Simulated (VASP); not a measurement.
These are PBE GGA, VASP's PBE PAW potentials (set 64) (plane waves; VASP) values and carry that method's errors.

Input for VASP

**KPOINTS**
```
Automatic mesh
0
Gamma
6 6 6
0 0 0
```

**INCAR**
```
SYSTEM = ZnSiP2
PREC = Accurate
ENCUT = 500
EDIFF = 1E-6
NELM = 100
ALGO = Normal
LREAL = .FALSE.
LASPH = .TRUE.
ISMEAR = 0
SIGMA = 0.05
GGA = PE
LMAXMIX = 4
LWAVE = .FALSE.
LCHARG = .FALSE.
IBRION = 2
ISIF = 3
NSW = 40
EDIFFG = -0.02
PSTRESS = 450
```

POSCAR:
```
ZnSiP2
1.0
 -2.5188332140   2.5188332140   4.8955533434
  2.5188332140  -2.5188332140   4.8955533434
  2.5188332140   2.5188332140  -4.8955533434
Zn Si P
2 2 4
Cartesian
  0.0000000000   0.0000000000   0.0000000000
  0.0000000000   2.5188332140   2.4477766717
  0.0000000000   0.0000000000   4.8955533434
  2.5188332140   0.0000000000   2.4477766717
  1.2015673918   1.2594166070   6.1194416792
  1.2594166070  -1.2015673918   3.6716650075
  1.3172658222   1.2594166070   1.2238883358
  1.2594166070   3.7204006058  -1.2238883358
```

POTCAR, in this order: Zn Si P (PBE.64 set). Program: vasp_std.

The run wrote:

### OUTCAR
```
 ion  position               nearest neighbor table
   1  0.000  0.000  0.000-   7 2.20   6 2.20   8 2.20   5 2.20
   2  0.750  0.250  0.500-   6 2.20   5 2.20   7 2.20   8 2.20
   3  0.500  0.500  0.000-   5 2.13   6 2.13   7 2.13   8 2.13
   4  0.250  0.750  0.500-   5 2.13   6 2.13   7 2.13   8 2.13
   5  0.875  0.864  0.489-   3 2.13   4 2.13   1 2.20   2 2.20
   6  0.136  0.625  0.011-   3 2.13   4 2.13   1 2.20   2 2.20
   7  0.375  0.386  0.511-   3 2.13   4 2.13   2 2.20   1 2.20
   8  0.614  0.125  0.989-   3 2.13   4 2.13   2 2.20   1 2.20
  LATTYP: Found a body centered tetragonal cell.
 ALAT       =     5.0376664280
 C/A-ratio  =     1.9435797957
 Subroutine PRICEL returns:
 Original cell was already a primitive cell.
 Subroutine GETGRP returns: Found  8 space group operations
The static configuration has the point symmetry S_4 .
 The point group associated with its full space group is D_2d.
The dynamic configuration has the point symmetry S_4 .
 Subroutine INISYM returns: Found  8 space group operations
 Subroutine IBZKPT returns following result:
 Found     30 irreducible k-points:

 Following reciprocal coordinates:
            Coordinates               Weight
  0.000000  0.000000  0.000000      1.000000
...
```

File OSZICAR:
```
...
DAV:   6    -0.349568093983E+02    0.19292E+01   -0.67149E+00  2443   0.803E+01    0.114E+01
DAV:   7    -0.348683873236E+02    0.88422E-01   -0.49127E+00  2127   0.186E+01    0.586E+00
DAV:   8    -0.348620776392E+02    0.63097E-02   -0.14024E-01  2691   0.281E+00    0.220E+00
DAV:   9    -0.348533572490E+02    0.87204E-02   -0.51238E-02  2387   0.405E+00    0.286E-01
DAV:  10    -0.348521341735E+02    0.12231E-02   -0.92480E-03  2899   0.145E+00    0.193E-01
DAV:  11    -0.348524012662E+02   -0.26709E-03   -0.16787E-03  2225   0.272E-01    0.692E-02
DAV:  12    -0.348523964846E+02    0.47816E-05   -0.15542E-04  2436   0.930E-02    0.435E-02
DAV:  13    -0.348523908422E+02    0.56423E-05   -0.19220E-04  2844   0.102E-01    0.264E-02
DAV:  14    -0.348523929406E+02   -0.20984E-05   -0.50675E-05  2341   0.874E-02    0.269E-02
DAV:  15    -0.348523921784E+02    0.76224E-06   -0.65257E-06  2195   0.133E-02
   1 F= 0.42553984E-01 E0= 0.42553984E-01  d E =0.425540E-01
       N       E                     dE             d eps       ncg     rms          rms(c)
DAV:   1    -0.508496048435E+02   -0.15997E+02   -0.26494E+02  2366   0.270E+02    0.447E+01
DAV:   2    -0.354231750628E+02    0.15426E+02   -0.28915E+02  1969   0.393E+02    0.268E+01
DAV:   3    -0.270468913915E+02    0.83763E+01   -0.66243E+01  2324   0.116E+02    0.110E+01
DAV:   4    -0.262447912496E+02    0.80210E+00   -0.10962E+01  2648   0.444E+01    0.623E+00
DAV:   5    -0.261846025148E+02    0.60189E-01   -0.19029E+00  2251   0.104E+01    0.447E+00
DAV:   6    -0.261412310742E+02    0.43371E-01   -0.59089E-02  2725   0.215E+00    0.274E+00
DAV:   7    -0.261164576568E+02    0.24773E-01   -0.18957E-02  2993   0.393E+00    0.663E-01
DAV:   8    -0.261176366637E+02   -0.11790E-02   -0.17162E-02  2177   0.839E-01    0.461E-01
DAV:   9    -0.261176553015E+02   -0.18638E-04   -0.49624E-04  2197   0.184E-01    0.442E-01
DAV:  10    -0.261177586115E+02   -0.10331E-03   -0.33129E-04  2415   0.403E-01    0.375E-01
DAV:  11    -0.261181080318E+02   -0.34942E-03   -0.20695E-03  2000   0.187E-01    0.390E-01
DAV:  12    -0.261177195939E+02    0.38844E-03   -0.36680E-04  2415   0.396E-01    0.292E-01
DAV:  13    -0.261174763493E+02    0.24324E-03   -0.60736E-04  2387   0.371E-01    0.996E-02
DAV:  14    -0.261174698289E+02    0.65205E-05   -0.92472E-05  2747   0.745E-02    0.614E-02
DAV:  15    -0.261174643812E+02    0.54477E-05   -0.74593E-06  2142   0.534E-02    0.407E-02
DAV:  16    -0.261174893864E+02   -0.25005E-04   -0.15539E-04  2352   0.160E-01    0.924E-02
DAV:  17    -0.261174637375E+02    0.25649E-04   -0.64523E-05  2352   0.145E-01    0.220E-02
DAV:  18    -0.261174624686E+02    0.12689E-05   -0.78021E-06  2202   0.326E-02    0.392E-03
DAV:  19    -0.261174625151E+02   -0.46520E-07   -0.44490E-07  1091   0.452E-03
   2 F= 0.19523535E+01 E0= 0.19524202E+01  d E =0.190980E+01
       N       E                     dE             d eps       ncg     rms          rms(c)
DAV:   1    -0.415611523967E+02   -0.15444E+02   -0.13917E+02  2154   0.242E+02    0.219E+01
DAV:   2    -0.343462666668E+02    0.72149E+01   -0.30748E+01  2366   0.116E+02    0.101E+01
DAV:   3    -0.335963317015E+02    0.74993E+00   -0.29249E+00  2420   0.155E+01    0.649E+00
DAV:   4    -0.331898404041E+02    0.40649E+00   -0.48342E-01  2216   0.821E+00    0.198E+00
DAV:   5    -0.331394846802E+02    0.50356E-01   -0.11788E-01  2457   0.873E+00    0.615E-01
DAV:   6    -0.331390611112E+02    0.42357E-03   -0.34512E-02  2309   0.300E+00    0.248E-01
DAV:   7    -0.331386191168E+02    0.44199E-03   -0.28946E-03  2950   0.101E+00    0.133E-01
DAV:   8    -0.331387175279E+02   -0.98411E-04   -0.81351E-04  2161   0.194E-01    0.444E-02
DAV:   9    -0.331387336512E+02   -0.16123E-04   -0.10897E-04  2441   0.220E-01    0.240E-02
DAV:  10    -0.331387290750E+02    0.45761E-05   -0.35209E-05  2429   0.185E-01    0.462E-03
DAV:  11    -0.331387291607E+02   -0.85709E-07   -0.50856E-06  2140   0.228E-02
   3 F= -.34384268E+00 E0= -.34384268E+00  d E =-.386397E+00
       N       E                     dE             d eps       ncg     rms          rms(c)
DAV:   1    -0.330417048593E+02    0.97024E-01   -0.55281E-02  2373   0.436E+00    0.460E-01
DAV:   2    -0.330383602686E+02    0.33446E-02   -0.18509E-02  2314   0.368E+00    0.184E-01
DAV:   3    -0.330379900712E+02    0.37020E-03   -0.69485E-04  2367   0.437E-01    0.103E-01
DAV:   4    -0.330378386938E+02    0.15138E-03   -0.42211E-04  2008   0.103E-01    0.242E-02
DAV:   5    -0.330378322844E+02    0.64094E-05   -0.32429E-05  2662   0.102E-01    0.196E-02
DAV:   6    -0.330378316883E+02    0.59608E-06   -0.87875E-06  2098   0.186E-02
   4 F= -.34502269E+00 E0= -.34502269E+00  d E =-.387577E+00
       N       E                     dE             d eps       ncg     rms          rms(c)
DAV:   1    -0.329954120296E+02    0.42420E-01   -0.99560E-03  2366   0.184E+00    0.195E-01
DAV:   2    -0.329948070982E+02    0.60493E-03   -0.33517E-03  2337   0.157E+00    0.778E-02
DAV:   3    -0.329947442060E+02    0.62892E-04   -0.12840E-04  2426   0.184E-01    0.439E-02
DAV:   4    -0.329947198502E+02    0.24356E-04   -0.75359E-05  1995   0.461E-02    0.104E-02
DAV:   5    -0.329947187377E+02    0.11125E-05   -0.61248E-06  2253   0.467E-02    0.826E-03
DAV:   6    -0.329947188565E+02   -0.11881E-06   -0.15351E-06  1141   0.836E-03
   5 F= -.34498025E+00 E0= -.34498025E+00  d E =-.387534E+00
       N       E                     dE             d eps       ncg     rms          rms(c)
DAV:   1    -0.329799445953E+02    0.14774E-01   -0.14445E-01  1860   0.184E+00    0.275E-01
DAV:   2    -0.329805412225E+02   -0.59663E-03   -0.10772E-02  2416   0.844E-01    0.154E-01
DAV:   3    -0.329804190920E+02    0.12213E-03   -0.49767E-04  2373   0.245E-01    0.874E-02
DAV:   4    -0.329803905805E+02    0.28511E-04   -0.20094E-04  2571   0.126E-01    0.343E-02
DAV:   5    -0.329803912176E+02   -0.63702E-06   -0.28722E-05  2162   0.521E-02    0.163E-02
DAV:   6    -0.329803913556E+02   -0.13806E-06   -0.85538E-07  1378   0.979E-03
   6 F= -.34785741E+00 E0= -.34785741E+00  d E =-.287717E-02
       N       E                     dE             d eps       ncg     rms          rms(c)
DAV:   1    -0.329804218208E+02   -0.30603E-04   -0.86594E-07  1210   0.681E-03    0.137E-03
DAV:   2    -0.329804218263E+02   -0.54770E-08   -0.19311E-07  1056   0.285E-03
   7 F= -.34785722E+00 E0= -.34785722E+00  d E =-.287697E-02
       N       E                     dE             d eps       ncg     rms          rms(c)
DAV:   1    -0.330714861841E+02   -0.91064E-01   -0.41810E-02  2387   0.381E+00    0.399E-01
DAV:   2    -0.330689853666E+02    0.25008E-02   -0.13759E-02  2330   0.313E+00    0.160E-01
DAV:   3    -0.330686923365E+02    0.29303E-03   -0.52900E-04  2472   0.357E-01    0.908E-02
DAV:   4    -0.330685578958E+02    0.13444E-03   -0.30417E-04  2064   0.923E-02    0.208E-02
DAV:   5    -0.330685526652E+02    0.52306E-05   -0.24297E-05  2669   0.929E-02    0.169E-02
DAV:   6    -0.330685507653E+02    0.18999E-05   -0.72324E-06  2133   0.169E-02    0.873E-03
DAV:   7    -0.330685501332E+02    0.63204E-06   -0.55698E-07  1133   0.136E-02
   8 F= -.34763897E+00 E0= -.34763897E+00  d E =0.218243E-03
       N       E                     dE             d eps       ncg     rms          rms(c)
DAV:   1    -0.330107050167E+02    0.57846E-01   -0.18858E-02  2380   0.256E+00    0.268E-01
DAV:   2    -0.330095763011E+02    0.11287E-02   -0.63181E-03  2323   0.214E+00    0.108E-01
DAV:   3    -0.330094539647E+02    0.12234E-03   -0.24251E-04  2440   0.253E-01    0.606E-02
DAV:   4    -0.330094047095E+02    0.49255E-04   -0.13857E-04  2022   0.603E-02    0.139E-02
DAV:   5    -0.330094027573E+02    0.19521E-05   -0.10259E-05  2621   0.583E-02    0.114E-02
DAV:   6    -0.330094027612E+02   -0.38426E-08   -0.28997E-06  1571   0.118E-02
   9 F= -.34793589E+00 E0= -.34793589E+00  d E =-.786705E-04
```

OUTCAR:
```
------------------------ aborting loop because EDIFF is reached ----------------------------------------
  FORCE on cell =-STRESS in cart. coord.  units (eV):
  Direction    XX          YY          ZZ          XY          YZ          ZX
  --------------------------------------------------------------------------------------
  Total       32.6829614     32.6829614     32.6200340      0.0000000      0.0000000      0.0000000
  in kB      450.2961449    450.2961449    449.4291506      0.0000000      0.0000000      0.0000000
  external PRESSURE =       0.0071468 kB  Pullay stress =     450.0000000 kB
  volume of cell :      116.29
      direct lattice vectors                 reciprocal lattice vectors
    -2.464571660  2.464571660  4.786200220     0.000000000  0.202875010  0.104467005
     2.464571660 -2.464571660  4.786200220     0.202875010  0.000000000  0.104467005
     2.464571660  2.464571660 -4.786200220     0.202875010  0.202875010  0.000000000
 POSITION                                       TOTAL-FORCE (eV/Angst)
 -----------------------------------------------------------------------------------
      0.00000     -0.00000      0.00000         0.000000     -0.000000      0.000000
     -0.00000      2.46457      2.39310         0.000000     -0.000000      0.000000
      0.00000      0.00000      4.78620         0.000000     -0.000000     -0.000000
      2.46457     -0.00000      2.39310         0.000000     -0.000000      0.000000
      1.18343      1.23229      5.98275        -0.000467     -0.000000      0.000000
      1.23229     -1.18343      3.58965         0.000000      0.000467     -0.000000
      1.28114      1.23229      1.19655         0.000467     -0.000000     -0.000000
      1.23229      3.64800     -1.19655         0.000000     -0.000467      0.000000
 -----------------------------------------------------------------------------------
    total drift:                                0.000019      0.000019      0.000015
  FREE ENERGIE OF THE ION-ELECTRON SYSTEM (eV)
  ---------------------------------------------------
  free  energy   TOTEN  =       -33.0094027612 eV

  energy  without entropy=      -33.0094027612  energy(sigma->0) =      -33.00940276
  enthalpy is  TOTEN    =        -0.3479358880 eV   P V=       32.6614668731

 reached required accuracy - stopping structural energy minimisation
```
(Selected blocks of OUTCAR.)

File CONTCAR:
```
ZnSiP2
   1.00000000000000
    -2.4645716601133327    2.4645716601133327    4.7862002199828089
     2.4645716601133327   -2.4645716601133327    4.7862002199828089
     2.4645716601133327    2.4645716601133327   -4.7862002199828089
  Zn              Si              P
     2     2     4
Direct
     0.0000000000000000    0.0000000000000000    0.0000000000000000
     0.7500000000000000    0.2500000000000000    0.5000000000000000
     0.5000000000000000    0.5000000000000000    0.0000000000000000
     0.2500000000000000    0.7500000000000000    0.5000000000000000
     0.8750000000000000    0.8650878158443183    0.4900878158443183
     0.1349121841556817    0.6250000000000000    0.0099121841556817
     0.3750000000000000    0.3849121841556817    0.5099121841556817
     0.6150878158443183    0.1250000000000000    0.9900878158443183
```

Energy and stress use the plane-wave basis of the starting cell.

The compound is ZnSiP2 in the chalcopyrite structure. This run relaxes it under an external pressure of 45 GPa. Symmetry was kept, so distortions that lower it aren't found.
